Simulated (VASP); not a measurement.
```xyz
3
Lattice="1.5517 -2.6877 0.0000 1.5517 2.6877 0.0000 0.0000 0.0000 5.5794" Properties=species:S:1:pos:R:3 pbc="T T T"
Se     0.5179     0.8970     3.7196
Se     2.0677     0.0000     5.5794
Se     0.5179    -0.8970     1.8598
```

These are PBE GGA, VASP's PBE PAW potentials (set 64) (plane waves; VASP 6.6.1) values and carry that method's errors. Numerical set-up: 500 eV cut-off, 11×11×6 Γ-centred mesh, first-order Methfessel-Paxton smearing of 0.10 eV, potentials Se.

The starting cell comes from trigonal selenium under compression. Its helical chains have already merged, so that each atom has six equally near neighbours.

Q: The ions, cell shape and volume at an external pressure of 45.0 GPa are relaxed. Predict the relaxed structure.

A: 
```xyz
3
Lattice="1.5687 -2.7171 0.0000 1.5687 2.7171 0.0000 0.0000 0.0000 5.4995" Properties=species:S:1:pos:R:3 pbc="T T T"
Se     0.5234     0.9065     3.6663
Se     2.0907     0.0000     0.0000
Se     0.5234    -0.9065     1.8332
```
Space group R-3m (166), at a tolerance of 0.03 Å.

Q: How do energy and volume change from the first to the last step?

A: The energy (σ→0) changes by -34.8 meV/atom and the volume by +0.7 %, in 6 ionic steps.

```tsv
step	E(σ→0) (eV)	max force (eV/Å)	pressure (GPa)	volume (Å³)
1	-7.5046	0.004	45.67	46.54
2	-7.6324	0.003	44.21	46.97
3	-7.6963	0.003	43.46	47.20
4	-7.6661	0.003	43.82	47.09
5	-7.5049	0.003	47.41	46.52
6	-7.6090	0.003	45.13	46.88
```

This is selenium in a rhombohedral structure into which the trigonal chain structure has collapsed, relaxed under an external pressure of 45 GPa. Symmetry was kept, so distortions that lower it aren't found, and other phases weren't compared: this needn't be the stable phase at this pressure.
